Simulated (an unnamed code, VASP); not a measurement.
# GaN ((7,0) GaN nanotube): VASP beside the unnamed code

Aim: how closely do two programs agree when they are given the same cell, functional and k mesh? Of the first pair: The structure shown is the start of the unnamed-code relaxation below; VASP solves that cell, so the two are compared at the walk's first step.

Calculated with the unnamed code; plane waves, with VASP 6.6.1 beside it; PBE.

### 1. Starting point

The cell holds 28 atoms: 14 Ga and 14 N. Cell: a = 13.940 Å, b = 13.761 Å, c = 5.550 Å, α = 90.0°, β = 90.0°, γ = 90.0°. Vacuum lies along a and b. The structure's axis is c.

Structure file:

```cif
data_structure
_symmetry_space_group_name_H-M 'P 1'
_symmetry_Int_Tables_number 1
_cell_length_a 13.9400
_cell_length_b 13.7610
_cell_length_c 5.5500
_cell_angle_alpha 90.000
_cell_angle_beta 90.000
_cell_angle_gamma 90.000
_cell_volume 1064.65
loop_
_atom_site_label
_atom_site_type_symbol
_atom_site_fract_x
_atom_site_fract_y
_atom_site_fract_z
_atom_site_occupancy
Ga1 Ga 0.26926 0.61255 0.00000 1
Ga2 Ga 0.26926 0.38743 0.00000 1
Ga3 Ga 0.44300 0.75290 0.00000 1
Ga4 Ga 0.44300 0.24708 0.00000 1
Ga5 Ga 0.65966 0.70281 0.00000 1
Ga6 Ga 0.65966 0.29717 0.00000 1
Ga7 Ga 0.75608 0.49999 0.00000 1
Ga8 Ga 0.24390 0.49999 0.50000 1
Ga9 Ga 0.34032 0.70281 0.50000 1
Ga10 Ga 0.34032 0.29717 0.50000 1
Ga11 Ga 0.55697 0.75290 0.50000 1
Ga12 Ga 0.55697 0.24708 0.50000 1
Ga13 Ga 0.73072 0.61255 0.50000 1
Ga14 Ga 0.73072 0.38743 0.50000 1
N15 N 0.26926 0.61255 0.33333 1
N16 N 0.26926 0.38743 0.33333 1
N17 N 0.44300 0.75290 0.33333 1
N18 N 0.44300 0.24708 0.33333 1
N19 N 0.65966 0.70281 0.33333 1
N20 N 0.65966 0.29717 0.33333 1
N21 N 0.75608 0.49999 0.33333 1
N22 N 0.24390 0.49999 0.83333 1
N23 N 0.34032 0.70281 0.83333 1
N24 N 0.34032 0.29717 0.83333 1
N25 N 0.55697 0.75290 0.83333 1
N26 N 0.55697 0.24708 0.83333 1
N27 N 0.73072 0.61255 0.83333 1
N28 N 0.73072 0.38743 0.83333 1
```

### 2. The unnamed code: relaxation, PBE

The unnamed code runs on its default PAW (the set named soft_2) files.

The two programs are compared at the cell with which this relaxation starts, whose forces are those of its first step.

File input.yaml:

```yaml
crystal:
  lattice:
    - [13.94, 0.0, 0.0]
    - [0.0, 13.761, 0.0]
    - [0.0, 0.0, 5.55]
  atoms:
    - { symbol: Ga, position: [0.269263037, 0.612546526, 0.0] }
    - { symbol: Ga, position: [0.269263037, 0.387431802, 0.0] }
    - { symbol: Ga, position: [0.443004822, 0.752903261, 0.0] }
    - { symbol: Ga, position: [0.443004822, 0.247075067, 0.0] }
    - { symbol: Ga, position: [0.659657284, 0.702810523, 0.0] }
    - { symbol: Ga, position: [0.659657284, 0.297167806, 0.0] }
    - { symbol: Ga, position: [0.7560767, 0.499989164, 0.0] }
    - { symbol: "N", position: [0.269263037, 0.612546526, 0.333333333] }
    - { symbol: "N", position: [0.269263037, 0.387431802, 0.333333333] }
    - { symbol: "N", position: [0.443004822, 0.752903261, 0.333333333] }
    - { symbol: "N", position: [0.443004822, 0.247075067, 0.333333333] }
    - { symbol: "N", position: [0.659657284, 0.702810523, 0.333333333] }
    - { symbol: "N", position: [0.659657284, 0.297167806, 0.333333333] }
    - { symbol: "N", position: [0.7560767, 0.499989164, 0.333333333] }
    - { symbol: Ga, position: [0.243902439, 0.499989164, 0.5] }
    - { symbol: Ga, position: [0.340321855, 0.702810523, 0.5] }
    - { symbol: Ga, position: [0.340321855, 0.297167806, 0.5] }
    - { symbol: Ga, position: [0.556974317, 0.752903261, 0.5] }
    - { symbol: Ga, position: [0.556974317, 0.247075067, 0.5] }
    - { symbol: Ga, position: [0.730716101, 0.612546526, 0.5] }
    - { symbol: Ga, position: [0.730716101, 0.387431802, 0.5] }
    - { symbol: "N", position: [0.243902439, 0.499989164, 0.833333333] }
    - { symbol: "N", position: [0.340321855, 0.702810523, 0.833333333] }
    - { symbol: "N", position: [0.340321855, 0.297167806, 0.833333333] }
    - { symbol: "N", position: [0.556974317, 0.752903261, 0.833333333] }
    - { symbol: "N", position: [0.556974317, 0.247075067, 0.833333333] }
    - { symbol: "N", position: [0.730716101, 0.612546526, 0.833333333] }
    - { symbol: "N", position: [0.730716101, 0.387431802, 0.833333333] }
kpoints:
  mp_grid: { grid: [1, 1, 15] }
scf:
  occupations: { method: fermi_dirac, width: 0.05 }
hamiltonian:
  xc: pbe
relax:
  cell: { fix: [a, b, alpha, beta, gamma] }
  max_steps: 45
  f_tol: 0.03
```

Started as:

```sh
$ dft run input.yaml --threads 4 --pin off --max-ram 16384MiB --backend cpu --events-out ev --progress --plain --runs-dir out
```

Numbers of over 12 decimals in the logs are rounded to 6 here.

The program printed:

```text
Engine: dft, aarch64-unknown-linux-gnu
Pseudopotentials: kind: paw
Pseudopotential: Ga, paw, valence charge 13, recommended cutoff 420 eV (normal), Ga.paw
Pseudopotential: N, paw, valence charge 5, recommended cutoff 420 eV (normal), N.paw
Functional definition: PBE
  parameter kappa = 0.804
  parameter beta = 0.066725
  exchange = pbe_x(kappa = kappa, mu = beta*pi^2/3)
  correlation = pbe_c(beta = beta)
Crystal: 28 atoms, lattice volume = 1064.647 Å³
Basis set: ecut = 420 eV, 20801 PW (Γ), exchange–correlation on 192×192×80 points (8 copies of the dense FFT grid, shifted against one another)
Bands: 154, of which v1, the nominal top of the filled ones, is band 126 counted from 1 (125 counted from 0)
Symmetry: 4 space group operations
Space group: Pmc21 (ITA 26), of the structure as read, at distance tolerance 1.0e-4 Å
k-points: 8 of 15 (time reversal used)
Non-local potential: Ga, projectors of the file, l = 0: 2, l = 1: 2, l = 2: 3, l = 3: 1
Non-local potential: N, projectors of the file, l = 0: 2, l = 1: 2, l = 2: 1
PAW form: soft (Blöchl's): semilocal exchange-correlation on the pseudo side does not see the compensation charge
PAW one-centre angular grid: Ga, 590 points (default); XC on 64 Gauss nodes
PAW one-centre angular grid: N, 110 points (default); XC on 64 Gauss nodes
Initial density: superposition of atomic densities (neutral atoms: chi_scale 0, normalization atom), corrected by the library's trained network
Initial wavefunctions: pseudopotential atomic-orbital guess
Functional: x = pbe(κ = 0.804, μ = 0.219515), c = pbe(β = 0.066725)
SCF iter   1: F=—  HF=-58337.790213 eV  |F-HF|=—  |Δ(HF+E_count)|=         —  Δρ=1.74e-3  dr2=2.27e-2  ethr=1.77e-3  ⟨swp⟩=5.9  Hψ=5111  notcnv=0  defer=57
preconditioner: auto → Resta (q_TF=auto, 2.146 Å⁻¹)  ε∞=2.5  [insulator: Δε(μ)=1.812 eV  Ē_g=14.745 eV  σ=0.050 eV  W_gap=1.00  n_scr=162 (ndim 8)  ℏωp=18.1 eV  f_vac=0.587  D(μ)=0.00/eV (n_scr^D=0)  ε∞_Penn≈2.5  vacuum switching on, ρ_ref=1.6e-2 e/Å³]
SCF iter   2: F=—  HF=-58337.807357 eV  |F-HF|=—  |Δ(HF+E_count)|=   1.71e-2  Δρ=8.00e-4  dr2=3.53e-3  ethr=9.02e-6  ⟨swp⟩=2.0  Hψ=1803  notcnv=0  defer=181
SCF iter   3: F=—  HF=-58337.815231 eV  |F-HF|=—  |Δ(HF+E_count)|=   7.87e-3  Δρ=3.54e-4  dr2=8.37e-4  ethr=1.40e-6  ⟨swp⟩=2.0  Hψ=1416  notcnv=0  defer=181
SCF iter   4: F=—  HF=-58337.817148 eV  |F-HF|=—  |Δ(HF+E_count)|=   1.92e-3  Δρ=6.56e-5  dr2=3.23e-5  ethr=3.32e-7  ⟨swp⟩=2.0  Hψ=2079  notcnv=0  defer=181
SCF iter   5: F=—  HF=-58337.817114 eV  |F-HF|=—  |Δ(HF+E_count)|=   3.38e-5  Δρ=2.56e-5  dr2=5.22e-6  ethr=1.28e-8  ⟨swp⟩=2.0  Hψ=2059  notcnv=0  defer=181
SCF iter   6: F=—  HF=-58337.817117 eV  |F-HF|=—  |Δ(HF+E_count)|=   3.21e-6  Δρ=9.21e-6  dr2=8.34e-7  ethr=2.07e-9  ⟨swp⟩=2.0  Hψ=2059  notcnv=0  defer=181
SCF iter   7: F=—  HF=-58337.817118 eV  |F-HF|=—  |Δ(HF+E_count)|=   9.99e-7  Δρ=5.71e-6  dr2=4.18e-7  ethr=3.31e-10  ⟨swp⟩=2.0  Hψ=2059  notcnv=0  defer=181
SCF iter   8: F=-58337.817118 eV  HF=-58337.817118 eV  |F-HF|=1.44e-8  |Δ(HF+E_count)|=   4.97e-8  Δρ=1.08e-6  dr2=7.48e-9  ethr=3.97e-11  ⟨swp⟩=3.0  Hψ=3795  notcnv=0
SCF 1 converged in 8 iterations: F = -58337.817118 eV  dr2 = 7.48e-9
  greatest PAW one-centre occupation: 0.996 electrons in one spin orbital (limit 2), on the Ga atom at site 0 (counted from 0), in its partial waves of l = 2
relax step   1: F+E_penalty+E_count = -58337.81711815 eV  Δ(F+E_penalty+E_count) = +0.000e0 eV  max|allowed force component| = 7.739e-1 eV/Å  Δτ_max = 0.0000 Å  P = +1.480 GPa  Ω = 1064.647 Å³  fix = [a, b, alpha, beta, gamma]  reactions: a +1.800, b +1.801 GPa  (8 SCF iters, dr2 threshold 1.00e-7 eV, accepted)
[...]
relax step   4: F+E_penalty+E_count = -58338.66494107 eV  Δ(F+E_penalty+E_count) = -1.171e-3 eV  max|allowed force component| = 7.084e-3 eV/Å  Δτ_max = 0.0063 Å  P = +0.020 GPa  Ω = 1058.034 Å³  energy of the carried Pulay correction = +5.925e-3 eV  fix = [a, b, alpha, beta, gamma]  reactions: a +0.013, b +0.018 GPa  (7 SCF iters, dr2 threshold 2.92e-8 eV, accepted)
[...]
relax step   5: F+E_penalty+E_count = -58338.65971100 eV  Δ(F+E_penalty+E_count) = +5.230e-3 eV  max|allowed force component| = 7.123e-3 eV/Å  Δτ_max = 0.0000 Å  P = +0.013 GPa  Ω = 1058.034 Å³  fix = [a, b, alpha, beta, gamma]  reactions: a +0.011, b +0.018 GPa  stress off target by 9.32e-3 GPa on what of the cell is left free  SCF on the basis re-selected at this cell (its energy is not comparable with the rows above)  (6 SCF iters)
basis re-selected at this cell: Δ(F+E_penalty+E_count) = +5.230e-3 eV, ΔP = -0.007 GPa vs the last step (what re-selecting the basis moved, of the pressure what is left beyond the Pulay correction that the steps carried, after the strain that the cell walked since its last selection, with what the two solves' SCF thresholds leave and, on support functions, any second-order correction that the steps lacked; it is no m [...]
SCF converged after 6 iterations
Free energy (F): -58338.659711 eV
Harris-Foulkes:  -58338.659711 eV  (|F-HF|=1.53e-10)
Internal energy: -58338.659711 eV  (E = F + TS)
E sigma→0 (E₀):  -58338.659711 eV
Fermi energy:    -0.011967 eV
--- Per-component energies (eV) ---
  E_band       = -2701.817024
  E_kinetic    = 3419.118861
  E_local      = -86472.041537  (includes V_loc(G=0)·N_el)
  E_nonlocal   = 6620.776855
  E_hartree    = 40829.690493
  E_xc         = -1787.771257
  E_vxc        = -1853.959425  (∫ρ·V_xc dr)
  E_paw        = -29656.236980  (= ΣΔE_a)
  E_vpaw       = -6075.092043  (= ΣTr[D̂ρ^β])
  E_aug_tail   = -0.000551  (compensation charges beyond the density's cutoff)
  E_ewald      = 8707.804405
  E_smearing   = -0.000000  (= −TS)
  E_closure    = -0.000000  (closes the sum)
  Σ components = -58338.659711   (vs F -58338.659711, Δ=0.00e0)
--- Forces (eV/Å), atoms counted from 1 ---
  atom   1  Ga    -0.00658990     0.00353115    -0.00140378
  atom   2  Ga    -0.00658990    -0.00353115    -0.00140378
  atom   3  Ga    -0.00154728     0.00712337    -0.00173570
  atom   4  Ga    -0.00154728    -0.00712337    -0.00173570
  atom   5  Ga     0.00454057     0.00606835    -0.00162408
  atom   6  Ga     0.00454057    -0.00606835    -0.00162408
  atom   7  Ga     0.00708870     0.00000000    -0.00117523
  atom   8  N      0.00231402    -0.00086049     0.00130327
  atom   9  N      0.00231402     0.00086049     0.00130327
  atom  10  N      0.00083836    -0.00326831     0.00181841
  atom  11  N      0.00083836     0.00326831     0.00181841
  atom  12  N     -0.00207797    -0.00223052     0.00167639
  atom  13  N     -0.00207797     0.00223052     0.00167639
  atom  14  N     -0.00202687    -0.00000000     0.00110491
  atom  15  Ga    -0.00708870     0.00000000    -0.00117523
  atom  16  Ga    -0.00454057     0.00606835    -0.00162408
  atom  17  Ga    -0.00454057    -0.00606835    -0.00162408
  atom  18  Ga     0.00154728     0.00712337    -0.00173570
  atom  19  Ga     0.00154728    -0.00712337    -0.00173570
  atom  20  Ga     0.00658990     0.00353115    -0.00140378
  atom  21  Ga     0.00658990    -0.00353115    -0.00140378
  atom  22  N      0.00202687    -0.00000000     0.00110491
  atom  23  N      0.00207797    -0.00223052     0.00167639
  atom  24  N      0.00207797     0.00223052     0.00167639
  atom  25  N     -0.00083836    -0.00326831     0.00181841
  atom  26  N     -0.00083836     0.00326831     0.00181841
  atom  27  N     -0.00231402    -0.00086049     0.00130327
  atom  28  N     -0.00231402     0.00086049     0.00130327
  max |Σ_I F_I| component: 2.57e-6 eV/Å
--- Stress (GPa, compression-positive) ---
        0.011348      -0.000000      -0.000000
       -0.000000       0.017928       0.000000
       -0.000000       0.000000       0.009321
  P = ⅓ Tr σ = 0.0129 GPa (0.129 kbar)
--- Relaxed structure (4 steps of the walk, 4 accepted, 1 SCFs on fresh bases) ---
  F+E_penalty+E_count = -58338.65971100 eV   max|allowed force component| = 7.123e-3 eV/Å   (the final SCF, on the basis selected at the relaxed cell)
  cell:  # Å, volume = 1058.0339 Å³
    - [13.94, 0.0, 0.0]
    - [0.0, 13.761, 0.0]
    - [0.0, 0.0, 5.515524]
  atoms:
    - { symbol: Ga, position: [0.268518, 0.612799, -0.00126282] }
    - { symbol: Ga, position: [0.268518, 0.387180, -0.00126282] }
    - { symbol: Ga, position: [0.442860, 0.753298, -0.00128275] }
    - { symbol: Ga, position: [0.442860, 0.246680, -0.00128275] }
    - { symbol: Ga, position: [0.660109, 0.703190, -0.001279] }
    - { symbol: Ga, position: [0.660109, 0.296788, -0.001279] }
    - { symbol: Ga, position: [0.756968, 0.499989, -0.00125993] }
    - { symbol: N, position: [0.258471, 0.617717, 0.334617] }
    - { symbol: N, position: [0.258471, 0.382262, 0.334617] }
    - { symbol: N, position: [0.440396, 0.764286, 0.334588] }
    - { symbol: N, position: [0.440396, 0.235692, 0.334588] }
    - { symbol: N, position: [0.667048, 0.712025, 0.334602] }
    - { symbol: N, position: [0.667048, 0.287953, 0.334602] }
    - { symbol: N, position: [0.768144, 0.499989, 0.334630] }
    - { symbol: Ga, position: [0.243011, 0.499989, 0.498740] }
    - { symbol: Ga, position: [0.339870, 0.703190, 0.498721] }
    - { symbol: Ga, position: [0.339870, 0.296788, 0.498721] }
    - { symbol: Ga, position: [0.557119, 0.753298, 0.498717] }
    - { symbol: Ga, position: [0.557119, 0.246680, 0.498717] }
    - { symbol: Ga, position: [0.731461, 0.612799, 0.498737] }
    - { symbol: Ga, position: [0.731461, 0.387180, 0.498737] }
    - { symbol: N, position: [0.231835, 0.499989, 0.834630] }
    - { symbol: N, position: [0.332931, 0.712025, 0.834602] }
    - { symbol: N, position: [0.332931, 0.287953, 0.834602] }
    - { symbol: N, position: [0.559583, 0.764286, 0.834588] }
    - { symbol: N, position: [0.559583, 0.235692, 0.834588] }
    - { symbol: N, position: [0.741509, 0.617717, 0.834617] }
    - { symbol: N, position: [0.741509, 0.382262, 0.834617] }
```

Elapsed: 6.5 min, on 4 threads of Arm Neoverse N1, shared host; peak memory 3.3 GiB.

Reading the cycles: dr2 is the Hartree energy of the density residual (eV), the measure of convergence; HF is the Harris–Foulkes estimate of the energy, which meets the free energy F at convergence.

[end of part 1 of 3]

[Lines on the potential files, build, host, timing and source positions are cut from VASP's logs without a mark.]

[Logs are printed without paths, hosts, clocks, repeated set-up lines and the standing remarks that a program may print on its own settings, such as how far it seeks lower states.]

[Hosts, paths, dates, database ids (printed as entryN), source tags and the programs' standing remarks are cut or masked in the printed files.]

[VASP runs that did not converge can be left out without a line of their own.]
